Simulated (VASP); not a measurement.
Here is a VASP 6.6.1 calculation.

File INCAR:

```
SYSTEM = GaSi3C3N
PREC = Accurate
ENCUT = 520
EDIFF = 1E-6
ISMEAR = -1
SIGMA = 0.05
LREAL = Auto
LASPH = .TRUE.
NELM = 80
ALGO = Normal
ISIF = 2
LWAVE = .FALSE.
LCHARG = .FALSE.
GGA = PS
NBANDS = 56
```

KPOINTS

```
regular mesh
0
G
  3 4 1
  0 0 0
```

The input POSCAR:

```
GaSi3C3N
1.0
    0.0000000000      0.0000000000      5.0475700000
    3.0760170000      0.0000000000      0.0000000000
    0.0000000000     10.8173880000      0.0000000000
Si Ga C N
6 2 6 2
Direct
    0.0065590000      0.9901100000      0.1616930000
    0.9977100000      0.4880890000      0.4147580000
    0.0013220000      0.0297860000      0.6608800000
    0.4951010000      0.5075420000      0.0758020000
    0.5024260000      0.9827300000      0.3336980000
    0.5087150000      0.5256480000      0.5822980000
    0.9975630000      0.5039780000      0.9053280000
    0.5069840000      0.9862760000      0.8206320000
    0.3861820000      0.0224690000      0.1705680000
    0.3741470000      0.4809790000      0.4167110000
    0.3809170000      0.9987180000      0.6555780000
    0.8839450000      0.4855540000      0.0785380000
    0.8741660000      0.9838860000      0.3207030000
    0.8663970000      0.4918710000      0.5690750000
    0.3652390000      0.5102060000      0.9096650000
    0.8716640000      0.0108200000      0.8196390000
```

Potentials or basis: VASP PAW PBE potentials, release 64 (Si, Ga_d, C, N).

The run is started by

```bash
$ cat potpaw_PBE.64/Si/POTCAR potpaw_PBE.64/Ga_d/POTCAR potpaw_PBE.64/C/POTCAR potpaw_PBE.64/N/POTCAR > POTCAR
$ mpirun -np 1 vasp_std > vasp.out
```

Task: Predict the pressure.

Result: 2.9 GPa.

Task: Predict the largest force.

Result: 3.539 eV/Å.

Task: Predict the band gap on the k mesh.

Result: 2.29 eV (least direct gap 2.63 eV).

Stress tensor (GPa, compression positive):
```
 3.06 -0.70 -0.30
-0.70 -0.84 -1.19
-0.30 -1.19  6.45
```

Caveat: the k points lie up to 0.58 Å⁻¹ apart; the PAW data sets were made with another functional, which shifts forces and pressure a little.

The PBEsol single point behind this (16 atoms in its input) took 3.5 min on one MPI rank of AMD EPYC 7R13. The host was shared with other jobs.
